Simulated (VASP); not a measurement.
These are LDA (Ceperley-Alder, Perdew-Zunger), VASP's LDA PAW potentials (set 64) (plane waves; VASP) values and carry that method's errors.

VASP ran on this input.

INCAR:
```
# general
SYSTEM  =  Mg2Si
PREC    =  Accurate
ENCUT   =  400
LREAL   =  F
LASPH   =  T

# electronic loop
EDIFF   =  1E-7
NELM    =  100
ALGO    =  Normal

# smearing
ISMEAR  =  -5

# ions
ISIF    =  2

# output
LWAVE   =  F
LCHARG  =  T
LORBIT  =  11
NEDOS   =  601

# other
LEFG    =  T
```

### KPOINTS
```
kpoints
0
gamma
7 7 7
```

POSCAR:
```
Mg2Si
1
   -0.0000000000     3.1251673371     3.1251673371
    3.1251673371    -0.0000000000     3.1251673371
    3.1251673371     3.1251673371    -0.0000000000
Mg Si
2 1
Direct
  0.2500000000   0.2500000000   0.2500000000
  0.7500000000   0.7500000000   0.7500000000
  1.0000000000   0.0000000000   1.0000000000
```

POTCAR, in this order: Mg Si (LDA.64 set). Program: vasp_std.

What VASP printed:

File OSZICAR:
```
       N       E                     dE             d eps       ncg     rms          rms(c)
DAV:   1     0.358014179619E+00    0.35801E+00   -0.24538E+03   320   0.585E+02
DAV:   2    -0.105462256174E+02   -0.10904E+02   -0.10773E+02   496   0.577E+01
DAV:   3    -0.107442741137E+02   -0.19805E+00   -0.19805E+00   400   0.896E+00
DAV:   4    -0.107450201048E+02   -0.74599E-03   -0.74599E-03   536   0.697E-01
DAV:   5    -0.107450207221E+02   -0.61733E-06   -0.61733E-06   400   0.162E-02    0.367E+00
DAV:   6    -0.102101189288E+02    0.53490E+00   -0.13317E+00   344   0.481E+00    0.201E+00
DAV:   7    -0.101286805328E+02    0.81438E-01   -0.39727E-01   424   0.277E+00    0.960E-01
DAV:   8    -0.101239873117E+02    0.46932E-02   -0.10401E-02   368   0.742E-01    0.191E-01
DAV:   9    -0.101239260838E+02    0.61228E-04   -0.27971E-04   440   0.984E-02    0.110E-01
DAV:  10    -0.101239342412E+02   -0.81574E-05   -0.51693E-05   472   0.388E-02    0.538E-02
DAV:  11    -0.101239334101E+02    0.83107E-06   -0.39061E-06   400   0.109E-02    0.126E-02
DAV:  12    -0.101239333911E+02    0.18996E-07   -0.50723E-07   408   0.371E-03
   1 F= -.10123933E+02 E0= -.10123933E+02  d E =0.000000E+00
```

File OUTCAR:
```
------------------------ aborting loop because EDIFF is reached ----------------------------------------
  FORCE on cell =-STRESS in cart. coord.  units (eV):
  Direction    XX          YY          ZZ          XY          YZ          ZX
  --------------------------------------------------------------------------------------
  Total       -0.0019589     -0.0019589     -0.0019589     -0.0000000      0.0000000      0.0000000
  in kB       -0.0514139     -0.0514139     -0.0514139     -0.0000000      0.0000000      0.0000000
  external PRESSURE =      -0.0514139 kB  Pullay stress =       0.0000000 kB
  volume of cell :       61.04
      direct lattice vectors                 reciprocal lattice vectors
     0.000000000  3.125167337  3.125167337    -0.159991433  0.159991433  0.159991433
     3.125167337  0.000000000  3.125167337     0.159991433 -0.159991433  0.159991433
     3.125167337  3.125167337  0.000000000     0.159991433  0.159991433 -0.159991433
  FREE ENERGIE OF THE ION-ELECTRON SYSTEM (eV)
  ---------------------------------------------------
  free  energy   TOTEN  =       -10.1239333911 eV

  energy  without entropy=      -10.1239333911  energy(sigma->0) =      -10.12393339

 total charge

# of ion       s       p       d       tot
------------------------------------------
    1        0.192   0.157   0.027   0.375
    2        0.192   0.157   0.027   0.375
    3        0.763   0.982   0.000   1.745
--------------------------------------------------
tot          1.146   1.296   0.053   2.496

 Electric field gradients after diagonalization (V/A^2)
 (convention: |V_zz| > |V_xx| > |V_yy|)
----------------------------------------------------------------------
 ion       V_xx      V_yy      V_zz     asymmetry (V_yy - V_xx)/ V_zz
----------------------------------------------------------------------
   1      -0.000    -0.000     0.000       0.000
   2      -0.000    -0.000     0.000       0.000
   3      -0.000    -0.000     0.000       0.000
```
(Selected blocks of OUTCAR.)

The compound is Mg2Si in the antifluorite structure. It was relaxed first.
